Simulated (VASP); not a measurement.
# LaS (Pm-3m) in VASP: notebook

LaS is run at these levels: r2SCAN; tasks: single point.

Everything below comes from runs of VASP 6.6.1. Logs are shortened: lines on timing, memory, paths and dates and some standing lists are left out, and cuts for length are marked.

## Step 1: The cell of the first run

The structure is cubic, space group Pm-3m (No. 221). Conventional cell: a = 3.534 Å, b = 3.534 Å, c = 3.534 Å, α = 90.00°, β = 90.00°, γ = 90.00°. La (site symmetry m-3m) has 8 S at 3.06 Å and 6 La at 3.53 Å within 4.0 Å. S (site symmetry m-3m) has 8 La at 3.06 Å and 6 S at 3.53 Å within 4.0 Å.

## Step 2: Single point, r2SCAN (22.07 Å³/atom)

POSCAR reads:

```
LaS
1.0
    3.5339785892      0.0000000000      0.0000000000
    0.0000000000      3.5339785892      0.0000000000
    0.0000000000      0.0000000000      3.5339785892
La S
1 1
Direct
    0.0000000000      0.0000000000      0.0000000000
    0.5000000000      0.5000000000      0.5000000000
```

INCAR.step1 reads:

```
SYSTEM = LaS
ALGO     = Normal         ! electronic algorithm
EDIFF    = 1E-4           ! SCF threshold, eV
ENCUT    = 520            ! plane-wave cutoff, eV
GGA      = PE             ! functional
ISMEAR   = 0              ! smearing method
LASPH    = .TRUE.         ! aspherical terms in the spheres
LCHARG   = .FALSE.        ! write CHGCAR
LREAL    = .FALSE.        ! projectors in reciprocal space
LWAVE    = .TRUE.         ! write WAVECAR
NBANDS   = 16             ! bands
NELM     = 80             ! most SCF steps
PREC     = Accurate       ! precision mode
SIGMA    = 0.05           ! smearing width, eV
```

INCAR.step2 reads:

```
SYSTEM = LaS
ALGO     = Normal         ! electronic algorithm
EDIFF    = 1E-7           ! SCF threshold, eV
ENCUT    = 520            ! plane-wave cutoff, eV
ISIF     = 2              ! what is computed and relaxed
ISMEAR   = 0              ! smearing method
ISTART   = 1            
LASPH    = .TRUE.         ! aspherical terms in the spheres
LCHARG   = .FALSE.        ! write CHGCAR
LMIXTAU  = .TRUE.       
LREAL    = .FALSE.        ! projectors in reciprocal space
LWAVE    = .FALSE.        ! write WAVECAR
METAGGA  = R2SCAN         ! meta-GGA
NBANDS   = 16             ! bands
NELM     = 80             ! most SCF steps
PREC     = Accurate       ! precision mode
SIGMA    = 0.05           ! smearing width, eV
```

KPOINTS reads:

```
k-points
0
G
  12 12 12
  0 0 0
```

Potentials or basis: VASP PAW PBE potentials, release 64 (La, S).

Launch:

```
cat potpaw_PBE.64/La/POTCAR potpaw_PBE.64/S/POTCAR > POTCAR
cp INCAR.step1 INCAR
mpirun -np 1 vasp_std > vasp.out
cp INCAR.step2 INCAR
mpirun -np 1 vasp_std > vasp.out
```

OUTCAR:

```text
SYSTEM = LaS
   EDIFF = 1E-7
   ENCUT = 520
   ISIF = 2
   ISMEAR = 0
   ISTART = 1
   LASPH = .TRUE.
   LREAL = .FALSE.
   METAGGA = R2SCAN
   NELM = 80
   PREC = Accurate

 ion  position               nearest neighbor table
   1  0.000  0.000  0.000-   2 3.06   2 3.06   2 3.06   2 3.06   2 3.06   2 3.06   2 3.06   2 3.06

   2  0.500  0.500  0.500-   1 3.06   1 3.06   1 3.06   1 3.06   1 3.06   1 3.06   1 3.06   1 3.06

  LATTYP: Found a simple cubic cell.
 ALAT       =     3.5339785892

  Lattice vectors:

 A1 = (   3.5339785892,   0.0000000000,   0.0000000000)
 A2 = (   0.0000000000,   3.5339785892,   0.0000000000)
 A3 = (   0.0000000000,   0.0000000000,   3.5339785892)

Analysis of symmetry for initial positions (statically):
=====================================================================
 Subroutine PRICEL returns:
 Original cell was already a primitive cell.

 Routine SETGRP: Setting up the symmetry group for a
 simple cubic supercell.

 Subroutine GETGRP returns: Found 48 space group operations
 (whereof 48 operations were pure point group operations)
 out of a pool of 48 trial point group operations.

The static configuration has the point symmetry O_h .

Analysis of symmetry for dynamics (positions and initial velocities):
=====================================================================
 Subroutine PRICEL returns:
 Original cell was already a primitive cell.

 Routine SETGRP: Setting up the symmetry group for a
 simple cubic supercell.

 Subroutine GETGRP returns: Found 48 space group operations
 (whereof 48 operations were pure point group operations)
 out of a pool of 48 trial point group operations.

The dynamic configuration has the point symmetry O_h .

 Subroutine INISYM returns: Found 48 space group operations
 (whereof 48 operations are pure point group operations),
 and found     1 'primitive' translations

----------------------------------------------------------------------------------------

                                     Primitive cell

  volume of cell :      44.1359

  direct lattice vectors                    reciprocal lattice vectors
     3.533978589  0.000000000  0.000000000     0.282967193  0.000000000  0.000000000
     0.000000000  3.533978589  0.000000000     0.000000000  0.282967193  0.000000000
     0.000000000  0.000000000  3.533978589     0.000000000  0.000000000  0.282967193

  length of vectors
     3.533978589  3.533978589  3.533978589     0.282967193  0.282967193  0.282967193

  position of ions in fractional coordinates (direct lattice)
     0.000000000  0.000000000  0.000000000
     0.500000000  0.500000000  0.500000000

  ion indices of the primitive-cell ions
   primitive index   ion index
                 1           1
                 2           2

----------------------------------------------------------------------------------------

 KPOINTS: k-points

Automatic generation of k-mesh.
 Grid dimensions read from file:
 generate k-points for:   12   12   12

 Generating k-lattice:

  Cartesian coordinates                     Fractional coordinates (reciprocal lattice)
     0.023580599  0.000000000  0.000000000     0.083333333  0.000000000  0.000000000
     0.000000000  0.023580599  0.000000000     0.000000000  0.083333333  0.000000000
     0.000000000  0.000000000  0.023580599     0.000000000  0.000000000  0.083333333

  Length of vectors
     0.023580599  0.023580599  0.023580599

  Shift w.r.t. Gamma in fractional coordinates (k-lattice)
     0.000000000  0.000000000  0.000000000

 Subroutine IBZKPT returns following result:
 ===========================================

 Found     84 irreducible k-points:

 Following reciprocal coordinates:
            Coordinates               Weight
  0.000000  0.000000  0.000000      1.000000
  0.083333  0.000000  0.000000      6.000000
  0.166667  0.000000  0.000000      6.000000
  0.250000  0.000000  0.000000      6.000000
  0.333333  0.000000  0.000000      6.000000
  0.416667  0.000000  0.000000      6.000000
[... 16 lines left out ...]
  0.333333  0.333333  0.000000     12.000000
  0.416667  0.333333  0.000000     24.000000
 [... further k-points ...]
   k-points           NKPTS =     84   k-points in BZ     NKDIM =     84   number of bands    NBANDS=     16
   number of dos      NEDOS =    301   number of ions     NIONS =      2
   total plane-waves  NPLWV =  21952
   dimension x,y,z NGX =    28 NGY =   28 NGZ =   28
   dimension x,y,z NGXF=    56 NGYF=   56 NGZF=   56
   ions per type =               1   1
   NGX,Y,Z   is equivalent  to a cutoff of  13.17, 13.17, 13.17 a.u.
   NGXF,Y,Z  is equivalent  to a cutoff of  26.34, 26.34, 26.34 a.u.
 SYSTEM =  LaS
   PREC   = accura    normal or accurate (medium, high low for compatibility)
   ISTART =      1    job   : 0-new  1-cont  2-samecut
   ICHARG =      0    charge: 1-file 2-atom 10-const
   ISPIN  =      1    spin polarized calculation?
   LNONCOLLINEAR =      F non collinear calculations
   LSORBIT =      F    spin-orbit coupling
   LASPH  =      T    aspherical Exc in radial PAW
   ENCUT  =  520.0 eV  38.22 Ry    6.18 a.u.   6.57  6.57  6.57*2*pi/ulx,y,z
   NELM   =     80;   NELMIN=  2; NELMDL=  0     # of ELM steps
   EDIFF  = 0.1E-06   stopping-criterion for ELM
   LREAL  =      F    real-space projection
   EDIFFG = 0.1E-05   stopping-criterion for IOM
   NSW    =      0    number of steps for IOM
   IBRION =     -1    ionic relax: 0-MD 1-quasi-New 2-CG
   NFREE  =      0    steps in history (QN), initial steepest desc. (CG)
   ISIF   =      2    stress and relaxation
   ISYM   =      2    0-nonsym 1-usesym 2-fastsym
   POTIM  = 0.5000    time-step for ionic-motion
   TEBEG  =    0.0;   TEEND  =   0.0 temperature during run
   PSTRESS=    0.0 pullay stress
   NELECT =      17.0000    total number of electrons
   NUPDOWN=      -1.0000    fix difference up-down
   EMIN   =  10.00;   EMAX   =-10.00  energy-range for DOS
   EFERMI =   0.00;   METHOD = LEGACY
   ISMEAR =     0;   SIGMA  =   0.05  broadening in eV -4-tet -1-fermi 0-gaus
   EFERMI_NEDOS =   21; number of points for ismear=-14 and -15
   IALGO  =     38    algorithm
   IMIX   =      4    mixing-type and parameters
     AMIX     =   0.40;   BMIX     =  1.00
     AMIX_MAG =   1.60;   BMIX_MAG =  1.00
  volume/ion in A,a.u.               =      22.07       148.92
  Fermi-wavevector in a.u.,A,eV,Ry     =   1.191134  2.250917 19.303943  1.418800
  Thomas-Fermi vector in A             =   2.327202
   LORBIT       =      0    0 simple, 1 ext, 2 COOP (PROOUT), +10 PAW based schemes
   METAGGA = R2SCAN    functional components
   LHFCALC =     F    Hartree Fock is set to
   AEXX    =    0.0000 exact exchange contribution
   IVDW    =     0    specifies the selected vdW correction
   LEPSILON=     F    determine dielectric tensor
   LRPA    =     F    only Hartree local field effects (RPA)
 non-spin polarized calculation
 Gauss-broadening in eV      SIGMA  =   0.05
  energy-cutoff  :      520.00
  volume of cell :       44.14
 maximum number of plane-waves:      1213
 NGX is ok and might be reduce to    28
   NGX = 13   NGY = 13   NGZ = 13

 number of electron      16.9999998 magnetization

 Free energy of the ion-electron system (eV)
  ---------------------------------------------------
  ext. energy  EPLUGINS =         0.00000000
  ---------------------------------------------------
  free energy    TOTEN  =       -41.96844474 eV

  energy without entropy =      -41.96618359  energy(sigma->0) =      -41.96731417

 E-fermi :  10.5361     XC(G=0): -11.3260

 val. band max:       10.5241185518   @ k =   0.3333   0.2500   0.0000
 cond. band min:      10.5584483886   @ k =   0.4167   0.2500   0.0000
 fundamental gap:      0.0343298368
 Fermi energy:        10.5360607959

 k-point     1 :       0.0000    0.0000    0.0000
  band No.  band energies     occupation
      1     -23.9619      2.00000
      2      -6.7357      2.00000
      3      -6.7357      2.00000
      4      -6.7357      2.00000
      5      -4.3653      2.00000
      6       7.7133      2.00000
[... 8 lines left out ...]
     15      13.1508      0.00000
     16      13.1508      0.00000

 k-point     2 :       0.0833    0.0000    0.0000
  band No.  band energies     occupation
      1     -23.9521      2.00000
      2      -6.9168      2.00000
      3      -6.7243      2.00000
      4      -6.7243      2.00000
      5      -4.2089      2.00000
      6       7.2680      2.00000
[... 8 lines left out ...]
     15      13.1106      0.00000
     16      13.1107      0.00000

 k-point     3 :       0.1667    0.0000    0.0000
  band No.  band energies     occupation
      1     -23.9252      2.00000
      2      -7.3330      2.00000
      3      -6.6931      2.00000
      4      -6.6931      2.00000
      5      -3.8512      2.00000
      6       6.4507      2.00000
[... 8 lines left out ...]
     15      13.0359      0.00000
     16      13.0359      0.00000

 k-point     4 :       0.2500    0.0000    0.0000
  band No.  band energies     occupation
      1     -23.8880      2.00000
      2      -7.7986      2.00000
      3      -6.6498      2.00000
      4      -6.6498      2.00000
      5      -3.4426      2.00000
      6       5.5871      2.00000
[... 8 lines left out ...]
     15      12.9866      0.00000
     16      12.9866      0.00000

 k-point     5 :       0.3333    0.0000    0.0000
  band No.  band energies     occupation
      1     -23.8503      2.00000
      2      -8.1974      2.00000
      3      -6.6059      2.00000
      4      -6.6059      2.00000
      5      -3.0706      2.00000
      6       4.8360      2.00000
[... 8 lines left out ...]
     15      12.9744      0.00000
     16      12.9744      0.00000

 k-point     6 :       0.4167    0.0000    0.0000
  band No.  band energies     occupation
      1     -23.8224      2.00000
      2      -8.4615      2.00000
      3      -6.5732      2.00000
      4      -6.5732      2.00000
      5      -2.8034      2.00000
      6       4.3198      2.00000
[... 8 lines left out ...]
     15      12.9818      0.00000
     16      12.9818      0.00000
[... 267 lines left out ...]
 k-point    21 :       0.4167    0.2500    0.0000
  band No.  band energies     occupation
      1     -23.7543      2.00000
      2      -8.1709      2.00000
      3      -7.2935      2.00000
      4      -6.5052      2.00000
      5      -3.1849      2.00000
      6       5.1091      2.00000
[... 8 lines left out ...]
     15      12.8133      0.00000
     16      13.0054      0.00000

 k-point    22 :       0.5000    0.2500    0.0000
  band No.  band energies     occupation
      1     -23.7445      2.00000
      2      -8.2508      2.00000
      3      -7.2643      2.00000
      4      -6.4945      2.00000
      5      -3.1876      2.00000
      6       5.0703      2.00000
[... 8 lines left out ...]
     15      12.8636      0.00000
     16      12.9920      0.00000

 k-point    23 :       0.3333    0.3333    0.0000
  band No.  band energies     occupation
      1     -23.7458      2.00000
      2      -7.8845      2.00000
      3      -7.6192      2.00000
      4      -6.4976      2.00000
      5      -3.3073      2.00000
      6       5.3750      2.00000
[... 8 lines left out ...]
     15      12.6679      0.00000
     16      13.0687      0.00000

 k-point    24 :       0.4167    0.3333    0.0000
  band No.  band energies     occupation
      1     -23.7196      2.00000
      2      -8.0060      2.00000
      3      -7.6130      2.00000
      4      -6.4706      2.00000
      5      -3.4150      2.00000
      6       5.4936      2.00000
[... 8 lines left out ...]
     15      12.7516      0.00000
     16      13.0324      0.00000

 [... further k-points ...]

------------------------ aborting loop because EDIFF is reached ----------------------------------------

  FORCE on cell =-STRESS in cart. coord.  units (eV):
  Direction    XX          YY          ZZ          XY          YZ          ZX
  --------------------------------------------------------------------------------------
  -------------------------------------------------------------------------------------
  Total        0.9338367      0.9338367      0.9338367      0.0000000      0.0000000      0.0000000
  in kB       33.8992240     33.8992240     33.8992240      0.0000000      0.0000000      0.0000000
  external PRESSURE =      33.8992240 kB  Pullay stress =       0.0000000 kB

 VOLUME and BASIS-vectors are now :
 -----------------------------------------------------------------------------
  energy-cutoff  :      520.00
  volume of cell :       44.14
      direct lattice vectors                 reciprocal lattice vectors
     3.533978589  0.000000000  0.000000000     0.282967193  0.000000000  0.000000000
     0.000000000  3.533978589  0.000000000     0.000000000  0.282967193  0.000000000
     0.000000000  0.000000000  3.533978589     0.000000000  0.000000000  0.282967193

 POSITION                                       TOTAL-FORCE (eV/Angst)
 -----------------------------------------------------------------------------------
      0.00000      0.00000      0.00000         0.000000      0.000000      0.000000
      1.76699      1.76699      1.76699         0.000000      0.000000      0.000000
 -----------------------------------------------------------------------------------
    total drift:                               -0.000000     -0.000000     -0.000000

  FREE ENERGIE OF THE ION-ELECTRON SYSTEM (eV)
  ---------------------------------------------------
  free  energy   TOTEN  =       -41.9684447431 eV

  energy  without entropy=      -41.9661835903  energy(sigma->0) =      -41.96731417
```

It took 2.1 min on 1 thread of Intel Xeon 6975P-C (Granite Rapids), shared host; peak memory 0.23 GiB.

What came out:

```yaml
Free_energy: -41.9684 eV
Pressure: 3.4 GPa
Band_gap_on_the_k_mesh: zero (an odd number of electrons rules out a gap without spin polarisation)
```

Caveat: the cell stands under pressure; the PAW data sets were made with another functional, which shifts forces and pressure a little; spin-orbit coupling is left out, which moves the levels of the heavy elements.

[end of part 1 of 2]
